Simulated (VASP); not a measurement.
These are LDA (Ceperley-Alder, Perdew-Zunger) with spin-orbit coupling, VASP's LDA PAW potentials (set 64) (plane waves; VASP) values and carry that method's errors.

VASP input:

### KPOINTS
```
K-points
0
gamma
 12 12 12
0 0 0
```

**KPOINTS_OPT**
```
k-points along high-symmetry lines
5
Line-mode
Reciprocal
  0.000000   0.000000   0.000000 ! GAMMA
  0.000000   0.000000   0.500000 ! X

  0.000000   0.000000   0.500000 ! X
  0.250000   0.250000   0.250000 ! P

  0.250000   0.250000   0.250000 ! P
  0.000000   0.500000  -0.000000 ! N

  0.000000   0.500000  -0.000000 ! N
  0.000000   0.000000   0.000000 ! GAMMA

  0.000000   0.000000   0.000000 ! GAMMA
  0.500000   0.500000  -0.500000 ! M

  0.500000   0.500000  -0.500000 ! M
  0.291803   0.708197  -0.291803 ! S

 -0.291803   0.291803   0.291803 ! S_0
  0.000000   0.000000   0.000000 ! GAMMA

  0.000000   0.000000   0.500000 ! X
 -0.083607   0.083607   0.500000 ! R

  0.500000   0.500000  -0.083607 ! G
  0.500000   0.500000  -0.500000 ! M
```

**POSCAR**
```
MoSi2
1
   -1.5876929135     1.5876929135     3.8916551038
    1.5876929135    -1.5876929135     3.8916551038
    1.5876929135     1.5876929135    -3.8916551038
Si Mo
2 1
Direct
  0.6648100821   0.6648100821   0.0000000000
  0.3351899179   0.3351899179   0.0000000000
  0.0000000000   0.0000000000   0.0000000000
```

**INCAR**
```
! general
SYSTEM     = MoSi2
PREC       = Accurate
ENCUT      = 400   ! plane-wave cut-off (eV)
LREAL      = .False.   ! projection in real space or not
LASPH      = .True.   ! aspherical one-centre terms

! electronic loop
EDIFF      = 1E-6   ! SCF stop (eV)
NELM       = 100   ! most electronic steps
ALGO       = Normal   ! blocked Davidson
LMAXMIX    = 4   ! l cut-off of mixed one-centre charges

! smearing
ISMEAR     = 0   ! Gaussian
SIGMA      = 0.05   ! width (eV)

! functional
GGA_COMPAT = .False.

! spin
MAGMOM     = 9*0
LSORBIT    = .True.

! output
LWAVE      = .False.
LCHARG     = .False.
```

POTCAR, in this order: Si Mo_sv (LDA.64 set). Program: vasp_ncl.

The run wrote:

OUTCAR:
```
 ion  position               nearest neighbor table
   1  0.665  0.665  0.000-   2 2.57   3 2.59   3 2.59   3 2.59   3 2.59   2 2.61   2 2.61   2 2.61
                             2 2.61   3 2.61
   2  0.335  0.335  0.000-   1 2.57   3 2.59   3 2.59   3 2.59   3 2.59   1 2.61   1 2.61   1 2.61
                             1 2.61   3 2.61
   3  0.000  0.000  0.000-   1 2.59   1 2.59   1 2.59   2 2.59   1 2.59   2 2.59   2 2.59   2 2.59
                             1 2.61   2 2.61
  LATTYP: Found a body centered tetragonal cell.
 ALAT       =     3.1753858270
 C/A-ratio  =     2.4511384227
 Subroutine PRICEL returns:
 Original cell was already a primitive cell.
 Subroutine GETGRP returns: Found 16 space group operations
The static configuration has the point symmetry D_4h.
The dynamic configuration has the point symmetry D_4h.
The overall configuration has the point symmetry D_4h.
 Subroutine INISYM returns: Found 16 space group operations
 Subroutine IBZKPT returns following result:
 Found    163 irreducible k-points:

 Following reciprocal coordinates:
            Coordinates               Weight
  0.000000  0.000000  0.000000      1.000000
  0.083333 -0.000000  0.000000      8.000000
  0.166667  0.000000  0.000000      8.000000
...
```

**OSZICAR**
```
       N       E                     dE             d eps       ncg     rms          rms(c)
DAV:   1     0.137999663891E+03    0.13800E+03   -0.10033E+04 10476   0.115E+03
DAV:   2    -0.208773723582E+02   -0.15888E+03   -0.15357E+03 11096   0.346E+02
DAV:   3    -0.267537794458E+02   -0.58764E+01   -0.57403E+01 12458   0.574E+01
DAV:   4    -0.268324880444E+02   -0.78709E-01   -0.78528E-01 12038   0.637E+00
DAV:   5    -0.268333957788E+02   -0.90773E-03   -0.90757E-03 11982   0.657E-01    0.235E+01
DAV:   6    -0.260779082808E+02    0.75549E+00   -0.51094E+00 11450   0.192E+01    0.476E+00
DAV:   7    -0.259585876970E+02    0.11932E+00   -0.68963E-01 11058   0.711E+00    0.498E+00
DAV:   8    -0.259192186889E+02    0.39369E-01   -0.95510E-02 11592   0.280E+00    0.506E-01
DAV:   9    -0.259187259079E+02    0.49278E-03   -0.32737E-03 12136   0.421E-01    0.300E-01
DAV:  10    -0.259185110247E+02    0.21488E-03   -0.24733E-04 11432   0.159E-01    0.154E-01
DAV:  11    -0.259184702190E+02    0.40806E-04   -0.18044E-04 12868   0.134E-01    0.386E-02
DAV:  12    -0.259184639915E+02    0.62275E-05   -0.49801E-05 11510   0.634E-02    0.118E-02
DAV:  13    -0.259184632592E+02    0.73229E-06   -0.30573E-06  9902   0.151E-02
   1 F= -.25918463E+02 E0= -.25918184E+02  d E =-.557630E-03  mag=    -0.0000     0.0000     0.0000
       N       E                     dE             ncg
```

File OUTCAR:
```
------------------------ aborting loop because EDIFF is reached ----------------------------------------
  FORCE on cell =-STRESS in cart. coord.  units (eV):
  Direction    XX          YY          ZZ          XY          YZ          ZX
  --------------------------------------------------------------------------------------
  Total        0.0069163      0.0069163      0.0020384      0.0000000      0.0000000      0.0000000
  in kB        0.2823936      0.2823936      0.0832291      0.0000000      0.0000000      0.0000000
  external PRESSURE =       0.2160054 kB  Pullay stress =       0.0000000 kB
  volume of cell :       39.24
      direct lattice vectors                 reciprocal lattice vectors
    -1.587692913  1.587692913  3.891655104     0.000000000  0.314922360  0.128480039
     1.587692913 -1.587692913  3.891655104     0.314922360  0.000000000  0.128480039
     1.587692913  1.587692913 -3.891655104     0.314922360  0.314922360  0.000000000
 POSITION                                       TOTAL-FORCE (eV/Angst)
 -----------------------------------------------------------------------------------
      0.00000      0.00000      5.17442        -0.000000     -0.000000      0.015654
      0.00000      0.00000      2.60889         0.000000      0.000000     -0.015654
      0.00000      0.00000      0.00000        -0.000000     -0.000000      0.000000
 -----------------------------------------------------------------------------------
    total drift:                                0.000000      0.000000      0.000000
  FREE ENERGIE OF THE ION-ELECTRON SYSTEM (eV)
  ---------------------------------------------------
  free  energy   TOTEN  =       -25.9184632592 eV

  energy  without entropy=      -25.9179056293  energy(sigma->0) =      -25.91818444

 Ion:    1  E_soc:     -0.0005840

 Ion:    2  E_soc:     -0.0005840

 Ion:    3  E_soc:     -0.2031393
```
(Selected blocks of OUTCAR.)

File OUTCAR:
```
 val. band max:       12.5192892755   @ k =  -0.4167   0.5000   0.3333

 cond. band min:      12.5646933446   @ k =   0.0833  -0.0000   0.0000


 Fermi energy:        12.5572698985

 k-point     1 :       0.0000    0.0000    0.0000
  band No.  band energies     occupation
      1     -47.7654      1.00000
      2     -47.7654      1.00000
      3     -23.7083      1.00000
      4     -23.7083      1.00000
      5     -21.3059      1.00000
      6     -21.3059      1.00000
      7     -21.2352      1.00000
      8     -21.2352      1.00000
      9      -0.9803      1.00000
     10      -0.9803      1.00000
     11       6.0431      1.00000
     12       6.0431      1.00000
     13       9.1986      1.00000
     14       9.1986      1.00000
     15       9.3647      1.00000
     16       9.3647      1.00000
     17       9.8695      1.00000
     18       9.8695      1.00000
     19       9.9270      1.00000
     20       9.9270      1.00000
     21      12.9539      0.00000
     22      12.9539      0.00000
     23      15.7575      0.00000
     24      15.7575      0.00000
     25      15.8156      0.00000
     26      15.8156      0.00000
     27      16.1155      0.00000
     28      16.1155      0.00000
     29      16.2331      0.00000
     30      16.2331      0.00000

 k-point     2 :       0.0833   -0.0000    0.0000
  band No.  band energies     occupation
      1     -47.7640      1.00000
      2     -47.7640      1.00000
      3     -23.7120      1.00000
      4     -23.7120      1.00000
      5     -21.3086      1.00000
      6     -21.3086      1.00000
      7     -21.2437      1.00000
      8     -21.2437      1.00000
      9      -0.8509      1.00000
     10      -0.8509      1.00000
     11       6.0580      1.00000
     12       6.0580      1.00000
     13       8.7009      1.00000
     14       8.7009      1.00000
     15       9.3822      1.00000
     16       9.3822      1.00000
     17       9.9812      1.00000
     18       9.9812      1.00000
...
```

The compound is MoSi2 in the MoSi2 type structure. It was relaxed first. It is a metal in this calculation: "val. band max" and "cond. band min" are only the highest filled and lowest empty levels on the k-mesh, not the edges of a gap. At Γ just 20 bands are filled, though the cell has 22 valence electrons, so bands cross the Fermi level.
